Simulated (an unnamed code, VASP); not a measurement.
# Hf13In5Ga5As10O26 (amorphous HfO2 against InGaAs(110), 10.7 A) in two plane-wave programs, part 2 of 2

One calculation is typed for both programs; each brings its own data sets. How far apart do they land? Of the first pair: The structure shown is the start of the unnamed-code relaxation below; VASP solves that cell, so the two are compared at the walk's first step.

VASP 6.6.1 and the unnamed code.

So far. Step 3 (VASP: single point, PBE, start cell, pair 1): The run ends at a pressure of 0.29 GPa, with forces up to 2.2 eV/Å.

## Step 5: unnamed code: relaxation, PBE

This run makes the geometry at which the two programs are then compared. The cell compared in this pair holds 2162.74 Å³, against 2184.33 Å³ for the pair before.

The structure compared here is the end of the unnamed-code relaxation.

This is the run of step 2 again, met here at its other cell.

## Step 6: VASP: single point, PBE, cell relaxed in part, pair 2

The same cell, functional, mesh and smearing now go to VASP, with its own data sets.

File INCAR:

```
SYSTEM = Hf13In5Ga5As10O26
PREC = Accurate
ENCUT = 600
EDIFF = 1E-06
NELM = 120
ISMEAR = -1
SIGMA = 0.025
LREAL = Auto
ALGO = Normal
GGA = PE
NBANDS = 560
LASPH = .TRUE.
LORBIT = 11
LWAVE = .FALSE.
LCHARG = .FALSE.
ISIF = 2
GGA_COMPAT = .FALSE.
EFERMI = MIDGAP
NCORE = 4
```

File POSCAR:

```
Hf13In5Ga5As10O26
1.0
   11.9000000000      0.0000000000      0.0000000000
    0.0000000000      8.4145700000      0.0000000000
    0.0000000000      0.0000000000     21.5986170000
In As Ga Hf O
10 20 10 26 52
Direct
    0.0276300000      0.9614500000      0.3461100000
    0.2750500000      0.2534200000      0.0687900000
    0.9829800000      0.9856200000      0.1411700000
    0.2646900000      0.2169600000      0.2410600000
    0.2648000000      0.7220500000      0.2253400000
    0.2787600000      0.7177100000      0.4135300000
    0.2556200000      0.2296400000      0.4359800000
    0.5216600000      0.4632900000      0.3237600000
    0.7409500000      0.6542800000      0.4301400000
    0.7458600000      0.2446100000      0.4104400000
    0.1478900000      0.9929200000      0.0606300000
    0.4161400000      0.7405200000      0.1332600000
    0.4268800000      0.2398700000      0.1544500000
    0.1289900000      0.9694700000      0.2352500000
    0.1286500000      0.4700600000      0.2374900000
    0.3930200000      0.2047500000      0.3405400000
    0.4132400000      0.7380300000      0.3198500000
    0.1431200000      0.5006900000      0.0445500000
    0.1453800000      0.9506200000      0.4543900000
    0.1255600000      0.4902300000      0.4351800000
    0.6408300000      0.9758600000      0.0530300000
    0.8764900000      0.7117200000      0.1448500000
    0.8728600000      0.2496400000      0.1227100000
    0.6596800000      0.9862400000      0.2459400000
    0.6582300000      0.4820000000      0.2297900000
    0.9024000000      0.2263000000      0.3239600000
    0.8881100000      0.7113100000      0.3392800000
    0.6214600000      0.4898100000      0.0258600000
    0.6530600000      0.9509100000      0.4467000000
    0.5821600000      0.4408200000      0.4373900000
[... 82 atom lines left out ...]
    0.5732200000      0.8447400000      0.7507800000
    0.0164900000      0.4960900000      0.5850900000
    0.2303700000      0.2296800000      0.7098600000
    0.8509300000      0.9671300000      0.7731200000
    0.1602000000      0.6472200000      0.8494700000
    0.6680600000      0.4844200000      0.7262300000
```

File KPOINTS:

```
Automatic mesh
0
Gamma
1 1 1
0 0 0
```

Potentials, in the order of the species: In_d, As, Ga_d, Hf_pv and O (PBE family, release 64).

On the command line:

```
mpirun -np 16 vasp_gam
```

The program printed:

```text
[... set-up lines as in an earlier step ...]
 entering main loop
       N       E                     dE             d eps       ncg     rms          rms(c)
DAV:   1     0.195777052627E+05    0.19578E+05   -0.45421E+05  1120   0.237E+03
DAV:   2     0.400757282842E+04   -0.15570E+05   -0.14894E+05  1152   0.720E+02
DAV:   3    -0.286623357186E+03   -0.42942E+04   -0.40162E+04  1400   0.302E+02
DAV:   4    -0.102066317121E+04   -0.73404E+03   -0.71089E+03  1648   0.127E+02
[...]
DAV:  19    -0.917776077604E+03   -0.44310E-05   -0.14270E-05  1376   0.853E-03    0.226E-02
DAV:  20    -0.917776080026E+03   -0.24224E-05   -0.73274E-06  1224   0.576E-03    0.834E-03
DAV:  21    -0.917776081002E+03   -0.97590E-06   -0.57133E-06  1304   0.399E-03
   1 F= -.91777608E+03 E0= -.91777604E+03  d E =-.858220E-04
```

Parts of OUTCAR (step 6):

```text
  FREE ENERGIE OF THE ION-ELECTRON SYSTEM (eV)
  ---------------------------------------------------
  free  energy   TOTEN  =      -917.7760810022 eV

  energy  without entropy=     -917.7759951802  energy(sigma->0) =     -917.77603809
```

The run ends at a pressure of -1.19 GPa, with forces up to 0.28 eV/Å.

## Step 7: Differences

What differs besides the data sets and the points named for the pairs above, as far as they apply: the data sets hold 1548 valence electrons in the unnamed code (on its default PAW (the set named soft_2) files) and 932 in VASP; the cutoff is 420 eV in the unnamed code and 600 eV in VASP (PREC = Accurate, projectors in real space). Total energies have different zeros and are not compared.

The two programs side by side:

| quantity | unnamed code | VASP | difference |
| --- | --- | --- | --- |
| pressure (GPa) | -0.06 | -1.19 | +1.12 |
| gap on the k mesh (eV) | 0.476 | 0.470 | +0.005 |

Forces on 7 of the 118 atoms, those with the largest forces and the largest differences (eV/Å; atoms numbered as in POSCAR):

| atom | unnamed code x, y, z | VASP x, y, z |
| --- | --- | --- |
| Hf47 | -0.004, 0.010, 0.010 | -0.034, 0.126, 0.193 |
| Hf52 | 0.009, 0.012, -0.018 | -0.029, 0.017, 0.168 |
| Hf54 | 0.006, 0.010, -0.008 | 0.011, 0.040, -0.170 |
| Hf57 | -0.008, -0.010, -0.006 | -0.072, -0.103, 0.109 |
| Hf59 | -0.010, 0.002, 0.009 | -0.101, 0.039, -0.201 |
| O76 | -0.006, 0.000, -0.015 | 0.081, -0.068, -0.148 |
| O79 | 0.011, 0.002, 0.008 | -0.042, 0.115, -0.250 |

The forces differ by 54 meV/Å r.m.s., where the r.m.s. force is 0.008 eV/Å in the unnamed code and 0.054 eV/Å in VASP: the atoms lie near their places of rest in the unnamed code, so a percentage would say little (all taken over all components). A gap on the mesh is an upper bound, since the band edges may lie between its points; neither run holds spin-orbit coupling, which can move the band edges of a compound of Hf.

## Step 8: Summary of results

```
r.m.s. force difference (single point, PBE, start cell, pair 1)           : 13 % of the r.m.s. force
r.m.s. force difference (single point, PBE, cell relaxed in part, pair 2) : 54 meV/Å
difference in pressure (single point, PBE, cell relaxed in part, pair 2)  : 1.1 GPa
```

What this shows: The r.m.s. force difference is 54 meV/Å (single point, PBE, cell relaxed in part, pair 2), beyond the 12 meV/Å picked in this series as the mark of a large difference. The data sets hold unlike numbers of valence electrons (1548 in the unnamed code and 932 in VASP), so part of the differences may come from the potentials. What causes the difference of the single point, PBE, start cell, pair 1 pair stays open here. By the marks of this series, far apart in the single point, PBE, cell relaxed in part, pair 2 pair: the r.m.s. force difference, 54 meV/Å and the difference in pressure, 1.1 GPa. What causes the difference of the single point, PBE, cell relaxed in part, pair 2 pair stays open here. How closely two codes agree says nothing of how well the functional describes the real material.

[Lines on the potential files, build, host, timing and source positions are cut from VASP's logs without a mark.]

[Logs are printed without paths, hosts, clocks, repeated set-up lines and the standing remarks that a program may print on its own settings, such as how far it seeks lower states.]

[Hosts, paths, dates, database ids (printed as entryN), source tags and the programs' standing remarks are cut or masked in the printed files.]

[VASP runs that did not converge can be left out without a line of their own.]
